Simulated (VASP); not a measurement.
# Ti2CN (P1) in VASP: notebook, part 2 of 2

VASP 6.6.1. Earlier steps stand in the parts before.

### Step 3. Relaxation of cell and atoms, PBE

This run uses another cell than the first one, of 10.96 Å³/atom.

File INCAR:

```
PREC = Accurate ; ENCUT = 600
EDIFF = 1E-6 ; ISMEAR = 0
SIGMA = 0.1 ; LREAL = Auto
LASPH = True ; NELM = 100
ALGO = Normal ; ISIF = 3
LWAVE = False ; LCHARG = False
GGA = PE ; IBRION = 2
NSW = 70 ; EDIFFG = -0.04
ISYM = 0
```

File KPOINTS:

```
Automatic mesh
0
Gamma
  3 3 3
```

File POSCAR:

```
Ti2CN
1.0
   -4.4431000000      4.4431000000      0.0000000000
   -4.4431000000      0.0000000000      4.4431000000
    0.0000000000      4.4431000000      4.4431000000
C N Ti
4 4 8
Direct
    0.2488206200      0.2538420301      0.7461202213
    0.2502927681      0.7493940182      0.2544220853
    0.7436611567      0.2504175257      0.2503360370
    0.2546336903      0.2429553729      0.2454388273
    0.7452918771      0.7522368753      0.7482069366
    0.2538068127      0.7474004051      0.7447006609
    0.7490473743      0.2478440034      0.7521486005
    0.7427216838      0.7483263812      0.2574179123
    0.9971019034      0.0013314733      0.9993536857
    0.5039006721      0.9909616553      0.0000760484
    0.0063495621      0.4968320523      0.0004206397
    0.0044533840      0.9968330372      0.4941837658
    0.4948857852      0.5024886862      0.9970466103
    0.5029016292      0.0036254759      0.4967707024
    0.9974612832      0.5001126517      0.5029070660
    0.5054281392      0.4966902063      0.4961725859
```

Potentials or basis: VASP PAW PBE potentials, release 64 (C, N, Ti_sv).

Started as:

```sh
cat potpaw_PBE.64/C/POTCAR potpaw_PBE.64/N/POTCAR potpaw_PBE.64/Ti_sv/POTCAR > POTCAR
mpirun -np 1 vasp_std > vasp.out
```

OUTCAR:

```text
PREC = Accurate
   ENCUT = 600
   EDIFF = 1E-6
   ISMEAR = 0
   LREAL = Auto
   LASPH = True
   NELM = 100
   ISIF = 3
   GGA = PE
   IBRION = 2
   NSW = 70
   EDIFFG = -0.04
   ISYM = 0

 ion  position               nearest neighbor table
   1  0.249  0.254  0.746-  15 2.20  11 2.21  16 2.22  14 2.22   9 2.24  10 2.26
   2  0.250  0.749  0.254-  12 2.16  10 2.20  16 2.21  15 2.23  13 2.24   9 2.26
   3  0.744  0.250  0.250-  14 2.17  16 2.19   9 2.22  13 2.23  12 2.24  11 2.26
   4  0.255  0.243  0.245-  11 2.19  12 2.21  10 2.21  14 2.22  13 2.22  15 2.29
   5  0.745  0.752  0.748-  10 2.18  14 2.19  15 2.21  13 2.22  12 2.24  11 2.28
   6  0.254  0.747  0.745-  13 2.19  11 2.21  16 2.22  12 2.22  14 2.25   9 2.26
[... 8 lines left out ...]
  15  0.997  0.500  0.503-   1 2.20   5 2.21   8 2.22   7 2.22   2 2.23   4 2.29
  16  0.505  0.497  0.496-   8 2.17   3 2.19   2 2.21   6 2.22   1 2.22   7 2.22

IMPORTANT INFORMATION: All symmetrisations will be switched off!
NOSYMM: (Re-)initialisation of all symmetry stuff for point group C_1.

----------------------------------------------------------------------------------------

                                     Primitive cell

  volume of cell :     175.4237

  direct lattice vectors                    reciprocal lattice vectors
    -4.443100000  4.443100000  0.000000000    -0.112534042  0.112534042 -0.112534042
    -4.443100000  0.000000000  4.443100000    -0.112534042 -0.112534042  0.112534042
     0.000000000  4.443100000  4.443100000     0.112534042  0.112534042  0.112534042

  length of vectors
     6.283492279  6.283492279  6.283492279     0.194914678  0.194914678  0.194914678

  position of ions in fractional coordinates (direct lattice)
     0.248820620  0.253842030  0.746120221
     0.250292768  0.749394018  0.254422085
     0.743661157  0.250417526  0.250336037
     0.254633690  0.242955373  0.245438827
     0.745291877  0.752236875  0.748206937
     0.253806813  0.747400405  0.744700661
[... 8 lines left out ...]
     0.997461283  0.500112652  0.502907066
     0.505428139  0.496690206  0.496172586

  ion indices of the primitive-cell ions
   primitive index   ion index
                 1           1
                 2           2
                 3           3
                 4           4
                 5           5
                 6           6
[... 8 lines left out ...]
                15          15
                16          16

----------------------------------------------------------------------------------------

 KPOINTS: Automatic mesh

Automatic generation of k-mesh.
 Grid dimensions read from file:
 generate k-points for:    3    3    3

 Generating k-lattice:

  Cartesian coordinates                     Fractional coordinates (reciprocal lattice)
    -0.037511347  0.037511347 -0.037511347     0.333333333  0.000000000  0.000000000
    -0.037511347 -0.037511347  0.037511347     0.000000000  0.333333333  0.000000000
     0.037511347  0.037511347  0.037511347     0.000000000  0.000000000  0.333333333

  Length of vectors
     0.064971559  0.064971559  0.064971559

  Shift w.r.t. Gamma in fractional coordinates (k-lattice)
     0.000000000  0.000000000  0.000000000

 Subroutine IBZKPT returns following result:
 ===========================================

 Found     14 irreducible k-points:

 Following reciprocal coordinates:
            Coordinates               Weight
  0.000000  0.000000  0.000000      1.000000
[... 38 lines left out ...]
   ISYM   =      0    0-nonsym 1-usesym 2-fastsym
   POTIM  = 0.5000    time-step for ionic-motion
   TEBEG  =    0.0;   TEEND  =   0.0 temperature during run
   PSTRESS=    0.0 pullay stress
   NELECT =     132.0000    total number of electrons
   NUPDOWN=      -1.0000    fix difference up-down
   EMIN   =  10.00;   EMAX   =-10.00  energy-range for DOS
   EFERMI =   0.00;   METHOD = LEGACY
   ISMEAR =     0;   SIGMA  =   0.10  broadening in eV -4-tet -1-fermi 0-gaus
   EFERMI_NEDOS =   21; number of points for ismear=-14 and -15
   IALGO  =     38    algorithm
   IMIX   =      4    mixing-type and parameters
     AMIX     =   0.40;   BMIX     =  1.00
     AMIX_MAG =   1.60;   BMIX_MAG =  1.00
  volume/ion in A,a.u.               =      10.96        73.99
  Fermi-wavevector in a.u.,A,eV,Ry     =   1.489030  2.813858 30.166970  2.217210
  Thomas-Fermi vector in A             =   2.601990
   LORBIT       =      0    0 simple, 1 ext, 2 COOP (PROOUT), +10 PAW based schemes
   GGA     = PE    functional components
   LHFCALC =     F    Hartree Fock is set to
   AEXX    =    0.0000 exact exchange contribution
   IVDW    =     0    specifies the selected vdW correction
   LEPSILON=     F    determine dielectric tensor
   LRPA    =     F    only Hartree local field effects (RPA)
 conjugate gradient relaxation of ions
 non-spin polarized calculation
 Gauss-broadening in eV      SIGMA  =   0.10
  energy-cutoff  :      600.00
  volume of cell :      175.42
 maximum number of plane-waves:      5852
 NGX is ok and might be reduce to    50
   NGX = 25   NGY = 25   NGZ = 25

--------------------------------------- Ionic step        1  -------------------------------------------

 number of electron     131.9999998 magnetization

 Free energy of the ion-electron system (eV)
  ---------------------------------------------------
  ext. energy  EPLUGINS =         0.00000000
  ---------------------------------------------------
  free energy    TOTEN  =      -152.54759763 eV

  energy without entropy =     -152.49377559  energy(sigma->0) =     -152.52068661

 E-fermi :   9.1347     XC(G=0): -12.2865

 val. band max:        9.1311683420   @ k =   0.0000   0.0000   0.0000
 cond. band min:       9.1353924109   @ k =  -0.3333   0.3333   0.0000
 fundamental gap:      0.0042240689
 Fermi energy:         9.1347433483

 k-point     1 :       0.0000    0.0000    0.0000
  band No.  band energies     occupation
      1     -48.4516      2.00000
      2     -48.4158      2.00000
      3     -48.4076      2.00000
      4     -48.3960      2.00000
      5     -48.3870      2.00000
      6     -48.3735      2.00000
[... 1123 lines left out ...]
     77      10.7512      0.00000
     78      10.9057      0.00000
 [bands above 78 left out]

------------------------ aborting loop because EDIFF is reached ----------------------------------------

  FORCE on cell =-STRESS in cart. coord.  units (eV):
  Direction    XX          YY          ZZ          XY          YZ          ZX
  --------------------------------------------------------------------------------------
  -------------------------------------------------------------------------------------
  Total      -24.0722837    -24.3949483    -24.0343161      0.0029358      0.0777520     -0.0283818
  in kB     -219.8566546   -222.8036106   -219.5098895      0.0268131      0.7101233     -0.2592160
  external PRESSURE =    -220.7233849 kB  Pullay stress =       0.0000000 kB
[... 131 lines left out ...]
  FREE ENERGIE OF THE ION-ELECTRON SYSTEM (eV)
  ---------------------------------------------------
  free  energy   TOTEN  =      -153.9119047193 eV

  energy  without entropy=     -153.8588115982  energy(sigma->0) =     -153.88535816

[... ionic steps 4 to 9 ...]

--------------------------------------- Ionic step       10  -------------------------------------------

 number of electron     132.0000008 magnetization

------------------------ aborting loop because EDIFF is reached ----------------------------------------
[... 95 lines left out ...]
--------------------------------------- Ionic step       12  -------------------------------------------

 number of electron     132.0000008 magnetization

 Free energy of the ion-electron system (eV)
  ---------------------------------------------------
  ext. energy  EPLUGINS =         0.00000000
  ---------------------------------------------------
  free energy    TOTEN  =      -153.98535261 eV

  energy without entropy =     -153.93185379  energy(sigma->0) =     -153.95860320

 E-fermi :  10.3869     XC(G=0): -12.8366

 val. band max:       10.3695740976   @ k =   0.0000   0.0000   0.0000
 cond. band min:      10.3995973696   @ k =   0.3333   0.0000  -0.3333
 fundamental gap:      0.0300232720
 Fermi energy:        10.3868595369

 k-point     1 :       0.0000    0.0000    0.0000
  band No.  band energies     occupation
      1     -46.9464      2.00000
      2     -46.8649      2.00000
      3     -46.8642      2.00000
      4     -46.8640      2.00000
      5     -46.8633      2.00000
      6     -46.8379      2.00000
[... 1123 lines left out ...]
     77      12.3047      0.00000
     78      12.4883      0.00000
 [bands above 78 left out]

------------------------ aborting loop because EDIFF is reached ----------------------------------------

  FORCE on cell =-STRESS in cart. coord.  units (eV):
  Direction    XX          YY          ZZ          XY          YZ          ZX
  --------------------------------------------------------------------------------------
  -------------------------------------------------------------------------------------
  Total        0.0618495      0.0708700      0.0653413      0.0020469     -0.0001295     -0.0075063
  in kB        0.6272989      0.7187877      0.6627144      0.0207603     -0.0013131     -0.0761317
  external PRESSURE =       0.6696003 kB  Pullay stress =       0.0000000 kB
[... 31 lines left out ...]
  FREE ENERGIE OF THE ION-ELECTRON SYSTEM (eV)
  ---------------------------------------------------
  free  energy   TOTEN  =      -153.9853526087 eV

  energy  without entropy=     -153.9318537908  energy(sigma->0) =     -153.95860320

 reached required accuracy - stopping structural energy minimisation
```

It took 67 min on 1 thread of Intel Xeon 6975P-C (Granite Rapids), shared host; peak memory 0.46 GiB.

What came out:

```
Free energy                           : -153.9854 eV
Relaxed volume                        : 9.87 Å³/atom
Relaxed cell                          : a = 6.068 Å, b = 6.068 Å, c = 6.068 Å, α = 60.00°, β = 60.00°, γ = 60.00°
Space group after relaxing (to 0.1 Å) : Fd-3m (No. 227)
Energy gained by relaxing             : 89.9 meV/atom
Ionic steps                           : 12
Pressure after relaxing               : 0.1 GPa
Largest force after relaxing          : 0.017 eV/Å
Band gap on the k mesh                : zero (bands 66 and 67 overlap by 0.38 eV)
```

Forces in eV/Å, atoms in the order of the input:
```
C    0.007 -0.005  0.011
C    0.009 -0.013 -0.001
C   -0.011 -0.007 -0.011
C    0.001 -0.003 -0.006
N    0.003 -0.003  0.001
N    0.005  0.002  0.000
N   -0.003  0.008  0.005
N    0.001  0.006  0.002
Ti  -0.002  0.013 -0.003
Ti  -0.003  0.002  0.007
Ti   0.001 -0.005  0.002
Ti   0.005 -0.008  0.004
Ti  -0.008  0.010 -0.005
Ti   0.001  0.009 -0.012
Ti   0.001  0.001 -0.007
Ti  -0.007 -0.005  0.011
```

Step by step:
```tsv
step	energy change (eV)	largest force (eV/Å)	pressure (GPa)	volume (Å³)
1	0.0000	0.6586	-22.07	175.42
2	0.7666	0.9573	42.04	139.80
3	-1.3643	0.5512	-0.28	158.28
4	-1.3655	0.5493	0.41	157.87
5	-1.3651	0.5476	0.98	157.53
6	-1.4264	0.2069	0.83	157.55
7	-1.4291	0.1979	0.82	157.55
8	-1.4341	0.0899	-1.04	158.64
9	-1.4348	0.0800	-0.59	158.36
10	-1.4372	0.0643	0.03	157.97
11	-1.4372	0.0649	0.07	157.95
12	-1.4378	0.0172	0.07	157.97
```

Final structure:
```
CELL_PARAMETERS angstrom
-4.29073 4.29032 -0.00014
-4.29058 0.00001 4.29055
0.00010 4.29028 4.29066
ATOMIC_POSITIONS crystal
C 0.25018 0.24877 0.74904
C 0.25018 0.74881 0.24913
C 0.74996 0.24877 0.24929
C 0.25003 0.24888 0.24915
N 0.75012 0.74881 0.74912
N 0.25006 0.74889 0.74908
N 0.75001 0.24884 0.74904
N 0.75006 0.74888 0.24901
Ti 0.00065 0.99987 0.99991
Ti 0.49762 0.99949 0.99989
Ti 0.00095 0.49622 0.99997
Ti 0.00114 0.99954 0.49657
Ti 0.49890 0.49811 0.00168
Ti 0.49904 0.00152 0.49828
Ti 0.00245 0.49817 0.49829
Ti 0.49941 0.49771 0.49828
```

Caveat: the k points lie up to 0.42 Å⁻¹ apart in the final cell, too coarse for converged energies and pressures of a metal.
